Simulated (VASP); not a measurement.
These are HSE06 screened hybrid, VASP's PBE PAW potentials (set 64) (plane waves; VASP) values and carry that method's errors.

Input for VASP

**POSCAR**
```
Ga35GeN36
10.5562840
  0.4611772374  -0.7987823951   0.0000000000
  0.4611772374   0.7987823951   0.0000000000
  0.0000000000   0.0000000000   0.9999999982
Ga N Ge
35 36 1
Cart
  0.1535999475  -0.0887897108   0.2500386341
  0.1538322271   0.0888040730   0.0000973295
  0.1530797839  -0.0889818837   0.7505356217
  0.1520958194   0.0873929826   0.5007350818
  0.3079388746   0.1772388694   0.2486420072
  0.3073847364   0.3548099104   0.0000570058
  0.3056787857   0.1783125682   0.7493891581
  0.3077678535   0.3567765126   0.5008770729
  0.4610870124   0.4438872755   0.2501382553
  0.4611228873   0.6212324253   0.0004917637
  0.4609788683   0.4440457052   0.7506525289
  0.4608637981   0.6213005275   0.4999943647
  0.3074996935  -0.3550596035   0.2501276961
  0.3075265125  -0.1774005301   0.0001914943
  0.3072541962  -0.3551076142   0.7505838410
  0.3051837399  -0.1780832574   0.5008478256
  0.4609968865  -0.0879512482   0.2487993076
  0.4610522179   0.0887821713   0.9994200960
  0.4607124336  -0.0904498177   0.7495676162
  0.6141495363   0.1770488874   0.2488046847
  0.6148561050   0.3548503388   0.0003552702
  0.6159611897   0.1783316339   0.7495110722
  0.6140250275   0.3565001412   0.5007933188
  0.4610574315  -0.6211414971   0.2499782548
  0.4611420108  -0.4437956525   0.0002438863
  0.4609019280  -0.6212732061   0.7504975678
  0.4609860796  -0.4438116952   0.5006545064
  0.6147226607  -0.3549912264   0.2500717829
  0.6146484881  -0.1773712240   0.0003836232
  0.6146076503  -0.3549331193   0.7505399210
  0.6162013908  -0.1778213746   0.5008511514
  0.7686156121  -0.0886952834   0.2502092474
  0.7683719437   0.0888535475   0.0000773085
  0.7685677988  -0.0889697201   0.7506669186
  0.7693285679   0.0874177818   0.5009649484
  0.1533008973  -0.0888423435   0.4379115538
  0.1540554099   0.0890945267   0.1886517668
  0.1537104909  -0.0887347188   0.9383960451
  0.1533110523   0.0885554195   0.6881279873
  0.3122014762   0.1746173756   0.4403344742
  0.3072892248   0.3546120871   0.1885914950
  0.3077181887   0.1772633188   0.9368480387
  0.3072177558   0.3551899296   0.6882647584
  0.4609192508   0.4438167553   0.4379947721
  0.4610711950   0.6212882478   0.1883363524
  0.4611449154   0.4436903405   0.9385013725
  0.4607822298   0.6212058679   0.6882135778
  0.3072546737  -0.3552136631   0.4382058424
  0.3078351366  -0.1773354333   0.1887073504
  0.3072171849  -0.3549811538   0.9384889508
  0.3069090341  -0.1776553822   0.6882652279
  0.4606724988  -0.0828852228   0.4404634600
  0.4610265028   0.0887900260   0.1874798192
  0.4610417099  -0.0882711841   0.9370152764
  0.4607415546   0.0886921946   0.6815086914
  0.6092214916   0.1743640712   0.4404307371
  0.6148806289   0.3544666819   0.1888748335
  0.6143063598   0.1773187692   0.9369645108
  0.6145913543   0.3550984751   0.6881740125
  0.4607360132  -0.6211834692   0.4381048351
  0.4611449303  -0.4437295046   0.1881154432
  0.4610898960  -0.6214410120   0.9383574540
  0.4609358038  -0.4437698622   0.6885141800
  0.6145138826  -0.3550475585   0.4381854396
  0.6143282454  -0.1771784427   0.1888904387
  0.6149328817  -0.3548377775   0.9384567674
  0.6146635599  -0.1774241691   0.6882644572
  0.7683182706  -0.0887834685   0.4380659328
  0.7680925213   0.0891028540   0.1886508342
  0.7684708781  -0.0887360080   0.9385981473
  0.7683482187   0.0886326882   0.6883323346
  0.4605670802   0.0886388548   0.4998766029
```

File KPOINTS:
```
kpoints
0
Gamma
 1 1 1
```

**INCAR**
```
SYSTEM = Ga35GeN36
PREC = Normal; ENCUT = 400; LREAL = Auto
LASPH = .TRUE.; ISYM = 0; NELECT = 286.0
EDIFF = 1E-5; NELM = 50; NELMIN = 4
ALGO = Normal; LMAXMIX = 4
ISMEAR = 0; SIGMA = 0.05
GGA = PE; LHFCALC = .TRUE.; AEXX = 0.25
HFSCREEN = 0.2; PRECFOCK = Fast
ISIF = 0
LWAVE = .FALSE.; LCHARG = .FALSE.
```

POTCAR, in this order: Ga N Ge (PBE.64 set). Program: vasp_gam. Read from the step before: WAVECAR.

What VASP printed:

**OSZICAR**
```
       N       E                     dE             d eps       ncg     rms          rms(c)
DAV:   1    -0.536619726340E+03   -0.53662E+03   -0.22358E+01   369   0.124E+01    0.955E+00
DAV:   2    -0.536784408219E+03   -0.16468E+00   -0.70834E-01   450   0.142E+00    0.649E+00
DAV:   3    -0.536750765717E+03    0.33643E-01   -0.19820E-02   414   0.369E-01    0.383E+00
DAV:   4    -0.536794285857E+03   -0.43520E-01   -0.21091E-02   414   0.295E-01    0.234E+00
DAV:   5    -0.536812004253E+03   -0.17718E-01   -0.19080E-02   423   0.287E-01    0.135E+00
DAV:   6    -0.536805486077E+03    0.65182E-02   -0.39628E-03   405   0.181E-01    0.763E-01
DAV:   7    -0.536803324656E+03    0.21614E-02   -0.24165E-03   423   0.119E-01    0.420E-01
DAV:   8    -0.536802670251E+03    0.65441E-03   -0.64677E-04   441   0.682E-02    0.234E-01
DAV:   9    -0.536802479829E+03    0.19042E-03   -0.43584E-04   423   0.542E-02    0.127E-01
DAV:  10    -0.536802441276E+03    0.38554E-04   -0.11105E-04   414   0.261E-02    0.712E-02
DAV:  11    -0.536802428419E+03    0.12856E-04   -0.57547E-05   315   0.176E-02    0.392E-02
DAV:  12    -0.536802430942E+03   -0.25230E-05   -0.35020E-05   207   0.108E-02
   1 F= -.53680243E+03 E0= -.53680242E+03  d E =-.213043E-04
```

**OUTCAR**
```
------------------------ aborting loop because EDIFF is reached ----------------------------------------
  volume of cell :      866.68
      direct lattice vectors                 reciprocal lattice vectors
     4.868317893 -8.432173817  0.000000000     0.102704879 -0.059296690  0.000000000
     4.868317893  8.432173817  0.000000000     0.102704879  0.059296690  0.000000000
     0.000000000  0.000000000 10.556283981     0.000000000  0.000000000  0.094730305
  FREE ENERGIE OF THE ION-ELECTRON SYSTEM (eV)
  ---------------------------------------------------
  free  energy   TOTEN  =      -536.8024309423 eV

  energy  without entropy=     -536.8024096379  energy(sigma->0) =     -536.80242029

  exchange ACFDT corr.  =         0.00000000  see jH, gK, PRB 81, 115126
```
(Selected blocks of OUTCAR.)

File OUTCAR:
```
 val. band max:        1.7503286281   @ k =   0.0000   0.0000   0.0000

 cond. band min:       2.0324717059   @ k =   0.0000   0.0000   0.0000


 Fermi energy:         1.8920086388

 k-point     1 :       0.0000    0.0000    0.0000
  band No.  band energies     occupation
      1     -15.3576      2.00000
      2     -14.5997      2.00000
      3     -14.2852      2.00000
      4     -14.0849      2.00000
      5     -13.9287      2.00000
      6     -13.9117      2.00000
      7     -13.8148      2.00000
      8     -13.8043      2.00000
      9     -13.7849      2.00000
     10     -13.3933      2.00000
     11     -13.3501      2.00000
     12     -13.3119      2.00000
     13     -13.2948      2.00000
     14     -13.1412      2.00000
     15     -13.1308      2.00000
     16     -13.1197      2.00000
     17     -13.1162      2.00000
     18     -13.1101      2.00000
     19     -13.1043      2.00000
     20     -13.0977      2.00000
     21     -13.0757      2.00000
     22     -12.9411      2.00000
     23     -12.5531      2.00000
     24     -12.5521      2.00000
     25     -12.5124      2.00000
     26     -12.3852      2.00000
     27     -12.3728      2.00000
     28     -12.3724      2.00000
     29     -12.3602      2.00000
     30     -12.3474      2.00000
     31     -12.3346      2.00000
     32     -12.2725      2.00000
     33     -12.2642      2.00000
     34     -12.2325      2.00000
     35     -12.2203      2.00000
     36     -12.2025      2.00000
     37      -5.9986      2.00000
     38      -5.2899      2.00000
     39      -4.5184      2.00000
     40      -4.5166      2.00000
     41      -4.4651      2.00000
     42      -4.4152      2.00000
     43      -4.2724      2.00000
     44      -4.2653      2.00000
     45      -4.2439      2.00000
     46      -4.2324      2.00000
     47      -4.2028      2.00000
     48      -4.0861      2.00000
     49      -4.0630      2.00000
     50      -4.0577      2.00000
     51      -3.9699      2.00000
...
```

The cell is charged, with a uniform compensating background. The supercell is sampled at Γ alone, which is coarse: total energies, pressure and levels can be off, energies of defects by several tenths of an eV.

The cell is a supercell with a defect, built from GaN (wurtzite): Ge_Ga, charge +3. Ge on a Ga site gives up one electron, so this charge also takes two electrons out of the valence states. The printed "cond. band min" is that emptied level, not the conduction band of GaN, and its distance from the "val. band max" is not the band gap. The cell's shape comes from a PBE relaxation. The run is not spin-polarised, so no state with unpaired spins was tried.
